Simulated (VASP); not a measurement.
A convergence study with VASP on YGe (space group P1): a few settings are varied, all else stays as given below, so the limit is that of these other settings. The cell's lengths are 1 % over those of the tabulated start and all four atoms are moved off their symmetric sites, so it is off equilibrium.

```yaml
crystal:
  lattice:
    - [2.16269, -5.41582, 0.00000]
    - [2.16269, 5.41582, 0.00000]
    - [0.00000, 0.00000, 3.99415]
  atoms:
    - { symbol: Y, position: [0.14328, 0.87145, 0.24862] }
    - { symbol: Y, position: [0.86600, 0.14460, 0.74337] }
    - { symbol: Ge, position: [0.41776, 0.58501, 0.27092] }
    - { symbol: Ge, position: [0.58696, 0.41295, 0.73710] }
```

Calculation: PBEsol GGA, VASP's PBE PAW potentials (set 64) (plane waves; VASP). The last row used: ADDGRID = .TRUE., 500 eV cut-off, 9×9×9 Γ-centred mesh, first-order Methfessel-Paxton smearing of 0.10 eV, potentials Y_sv Ge_d.

| setting | E (eV/atom) | pressure (GPa) | largest force (eV/Å) | plane waves |
|---|---|---|---|---|
| ADDGRID = unset, ENCUT = 200, PREC = Low | -5.9400 | -74.06 | 0.718 | 612 |
| ADDGRID = unset, ENCUT = 200, PREC = Normal | [?] | [?] | [?] | 612 |
| ADDGRID = .TRUE., ENCUT = 200, PREC = Normal | -5.9387 | -74.14 | 0.724 | 612 |
| ADDGRID = unset, ENCUT = 200, PREC = Accurate | -5.9410 | -73.97 | 0.754 | 612 |
| ADDGRID = .TRUE., ENCUT = 200, PREC = Accurate | -5.9410 | -73.98 | 0.749 | 612 |
| ADDGRID = unset, ENCUT = 300, PREC = Low | -6.8178 | -4.96 | 0.631 | 1121 |
| ADDGRID = unset, ENCUT = 300, PREC = Normal | -6.8167 | -5.04 | 0.644 | 1121 |
| ADDGRID = .TRUE., ENCUT = 300, PREC = Normal | -6.8167 | -5.05 | 0.639 | 1121 |
| ADDGRID = unset, ENCUT = 300, PREC = Accurate | -6.8167 | -5.05 | 0.639 | 1121 |
| ADDGRID = .TRUE., ENCUT = 300, PREC = Accurate | -6.8167 | -5.05 | 0.638 | 1121 |
| ADDGRID = unset, ENCUT = 400, PREC = Low | -6.8190 | -4.40 | 0.629 | 1723 |
| ADDGRID = unset, ENCUT = 400, PREC = Normal | -6.8178 | -4.49 | 0.644 | 1723 |
| ADDGRID = .TRUE., ENCUT = 400, PREC = Normal | -6.8179 | -4.50 | 0.638 | 1723 |
| ADDGRID = unset, ENCUT = 400, PREC = Accurate | -6.8178 | -4.49 | 0.636 | 1723 |
| ADDGRID = .TRUE., ENCUT = 400, PREC = Accurate | -6.8178 | -4.49 | 0.637 | 1723 |
| ADDGRID = unset, ENCUT = 500, PREC = Low | -6.8193 | -4.24 | 0.629 | 2394 |
| ADDGRID = unset, ENCUT = 500, PREC = Normal | -6.8181 | -4.33 | 0.637 | 2394 |
| ADDGRID = .TRUE., ENCUT = 500, PREC = Normal | -6.8181 | -4.33 | 0.637 | 2394 |
| ADDGRID = unset, ENCUT = 500, PREC = Accurate | -6.8181 | -4.33 | 0.637 | 2394 |
| ADDGRID = .TRUE., ENCUT = 500, PREC = Accurate | -6.8181 | -4.33 | 0.637 | 2394 |

Task: Fill in the missing entries.

Result: 
- ADDGRID = unset, ENCUT = 200, PREC = Normal, E (eV/atom): -5.9391
- ADDGRID = unset, ENCUT = 200, PREC = Normal, pressure (GPa): -74.12
- ADDGRID = unset, ENCUT = 200, PREC = Normal, largest force (eV/Å): 0.735

Left out are rungs that failed or repeat a setting and relaxations that didn't move; long series are thinned to 24 rows.

The structure comes from a computed database's YGe entry; how it stands against other phases isn't given here. The cell was not relaxed at this level, it is distorted from the ideal structure.
